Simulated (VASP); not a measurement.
All values below come from PBE GGA, VASP's PBE PAW potentials (set 64) (plane waves; VASP).

VASP ran on this input.

### POSCAR
```
Sn24FO47
1
    9.6493475547     0.0000000000     0.0000000000
    0.0000000000     9.6493475547     0.0000000000
    0.0000000000     0.0000000000     9.7159166280
Sn O F
24 47 1
Direct
  0.0000000000   0.0000000000   0.0000000000
  0.2500000000   0.2500000000   0.1666670000
  0.0000000000   0.0000000000   0.3333330000
  0.2500000000   0.2500000000   0.5000000000
  0.0000000000   0.0000000000   0.6666670000
  0.2500000000   0.2500000000   0.8333330000
  0.0000000000   0.5000000000   0.0000000000
  0.2500000000   0.7500000000   0.1666670000
  0.0000000000   0.5000000000   0.3333330000
  0.2459610000   0.7461350000   0.4983330000
  0.0000000000   0.5000000000   0.6666670000
  0.2500000000   0.7500000000   0.8333330000
  0.5000000000   0.0000000000   0.0000000000
  0.7500000000   0.2500000000   0.1666670000
  0.5000000000   0.0000000000   0.3333330000
  0.7500000000   0.2500000000   0.5000000000
  0.5000000000   0.0000000000   0.6666670000
  0.7500000000   0.2500000000   0.8333330000
  0.5000000000   0.5000000000   0.0000000000
  0.7500000000   0.7500000000   0.1666670000
  0.5049450000   0.4997520000   0.3349710000
  0.7500000000   0.7500000000   0.5000000000
  0.5029900000   0.5020100000   0.6627300000
  0.7500000000   0.7500000000   0.8333330000
  0.1535000000   0.1535000000   0.0000000000
  0.4035000000   0.0965000000   0.1666670000
  0.0965000000   0.4035000000   0.1666670000
  0.3465000000   0.3465000000   0.0000000000
  0.1535000000   0.1535000000   0.3333330000
  0.4035000000   0.0965000000   0.5000000000
  0.0965000000   0.4035000000   0.5000000000
  0.3479590000   0.3415770000   0.3310890000
  0.1535000000   0.1535000000   0.6666670000
  0.4035000000   0.0965000000   0.8333330000
  0.0965000000   0.4035000000   0.8333330000
  0.3413470000   0.3496820000   0.6667070000
  0.1535000000   0.6535000000   0.0000000000
  0.4059480000   0.6013420000   0.1669940000
  0.0965000000   0.9035000000   0.1666670000
  0.3465000000   0.8465000000   0.0000000000
  0.1495850000   0.6556390000   0.3342310000
  0.0965000000   0.9035000000   0.5000000000
  0.3432470000   0.8488910000   0.3381940000
  0.1550790000   0.6534600000   0.6624630000
  0.3983810000   0.5968210000   0.8333760000
  0.0965000000   0.9035000000   0.8333330000
  0.3465350000   0.8439740000   0.6657700000
  0.6535000000   0.1535000000   0.0000000000
  0.9035000000   0.0965000000   0.1666670000
  0.5965000000   0.4035000000   0.1666670000
  0.8465000000   0.3465000000   0.0000000000
  0.6535000000   0.1535000000   0.3333330000
  0.9035000000   0.0965000000   0.5000000000
  0.6014630000   0.4026480000   0.5041210000
  0.8465000000   0.3465000000   0.3333330000
  0.6535000000   0.1535000000   0.6666670000
  0.9035000000   0.0965000000   0.8333330000
  0.5965000000   0.4035000000   0.8333330000
  0.8465000000   0.3465000000   0.6666670000
  0.6535000000   0.6535000000   0.0000000000
  0.9035000000   0.5965000000   0.1666670000
  0.5965000000   0.9035000000   0.1666670000
  0.8465000000   0.8465000000   0.0000000000
  0.6531980000   0.6541490000   0.3289470000
  0.9035000000   0.5965000000   0.5000000000
  0.5965000000   0.9035000000   0.5000000000
  0.8465000000   0.8465000000   0.3333330000
  0.6504260000   0.6525400000   0.6693760000
  0.9035000000   0.5965000000   0.8333330000
  0.5965000000   0.9035000000   0.8333330000
  0.8465000000   0.8465000000   0.6666670000
  0.4012860000   0.5968700000   0.5032250000
```

**INCAR**
```
# general
SYSTEM  = Sn24FO47
PREC    = Normal
ENCUT   = 400
LREAL   = Auto
LASPH   = T
ISYM    = 0
NELECT  = 386.0

# electronic loop
EDIFF   = 1E-5
NELM    = 100
NELMIN  = 4
ALGO    = Fast
LMAXMIX = 4

# smearing
ISMEAR  = 0
SIGMA   = 0.05

# functional
GGA     = PE

# ions
IBRION  = 2
NSW     = 60
ISIF    = 2
EDIFFG  = -0.03

# output
LWAVE   = F
LCHARG  = F
```

**KPOINTS**
```
Automatic mesh
0
Gamma
1 1 1
0 0 0
```

POTCAR, in this order: Sn O F (PBE.64 set). Program: vasp_gam.

The cell is charged, with a uniform compensating background. The supercell is sampled at Γ alone, which is coarse: total energies, pressure and levels can be off, energies of defects by several tenths of an eV.

Question: What does the run give for the energy per atom (σ→0)?

Answer: 
```json
{
  "energy per atom (σ→0)": "-6173 meV/atom"
}
```

**OSZICAR**
```
...
  17 F= -.44444166E+03 E0= -.44444166E+03  d E =-.775825E-03
       N       E                     dE             d eps       ncg     rms          rms(c)
DAV:   1    -0.444441245489E+03    0.40952E-03   -0.45161E-01   470   0.166E+00    0.112E-01
RMM:   2    -0.444442121374E+03   -0.87588E-03   -0.97631E-03   462   0.223E-01    0.432E-02
RMM:   3    -0.444442140950E+03   -0.19576E-04   -0.70481E-04   473   0.638E-02    0.286E-02
RMM:   4    -0.444442128687E+03    0.12264E-04   -0.19838E-04   462   0.284E-02    0.579E-03
RMM:   5    -0.444442132643E+03   -0.39558E-05   -0.45379E-05   329   0.110E-02
  18 F= -.44444213E+03 E0= -.44444213E+03  d E =-.477586E-03
```

The cell is a supercell with a defect, built from SnO2 (rutile): F_O, charge -1. The run is not spin-polarised, so no state with unpaired spins was tried.
